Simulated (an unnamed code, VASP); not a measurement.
## EuSb: VASP beside the unnamed code

```xyz
2
Lattice="0.0000 3.5930 3.5930 3.5930 0.0000 3.5930 3.5930 3.5930 0.0000" Properties=species:S:1:pos:R:3 pbc="T T T"
Eu    0.0000    0.0000    0.0000
Sb    1.7965    1.7965    1.7965
```

Alike in both runs: task single point; functional PBE; k mesh 6 × 6 × 6; occupations gaussian, width 0.05 eV; collinear spin.

|  | VASP | unnamed code |
| --- | --- | --- |
| version | VASP 6.6.1 | unnamed code |
| potentials or method | VASP PAW PBE potentials, release 64 (Eu, Sb) | scalar-relativistic, plane waves, PAW |
| plane-wave cutoff (eV) | 520 | 420 |
| valence electrons in the cell | 22 | 32 |

VASP gave:

```
gap on the k mesh at the Fermi level (eV)                     : none
pressure (GPa)                                                : 0.7
net moment per atom (μB)                                      : 3.00
size of the moment on the site where the two differ most (μB) : 6.38
```

Q: Which values does the unnamed code return?

A: gap on the k mesh at the Fermi level (eV): none; pressure (GPa): 0.8; net moment per atom (μB): 3.00; size of the moment on the site where the two differ most (μB): 6.55.

Site moments also hang on the region over which each program counts them. A gap of «none» marks a metal or a gap that the smearing closes. The two sets of potentials don't hold the same shells in valence. The unnamed code warned: «given_moment_on_shells».

Caveats: spin-orbit coupling is left out, which moves the levels of the heavy elements; a cell with one magnetic atom can't hold antiferromagnetic order, which such compounds often take; without U or exact exchange the f levels are misplaced, which can close gaps and shift moments and volumes. The state reached can hang on the start; a lower one may exist.

How long it took:

|  | VASP | unnamed code |
| --- | --- | --- |
| wall time | not given | 8.5 s |
| run on | 1 core | 2 threads |
| processor | Intel Xeon Platinum 8259CL (Skylake/Cascade Lake) | Arm Neoverse V2 |
| launch command | `mpirun -np 1 vasp_std > vasp.out` | `dft run input.yaml --threads 2 --pin off --max-ram 2662MiB --backend cpu --events-out ev --progress --plain --runs-dir out` |

Each time is that of a single run on a shared host, so it is rough. A time includes anything else that the run computed. The unnamed code was a development build. These times show the scale of the cost.
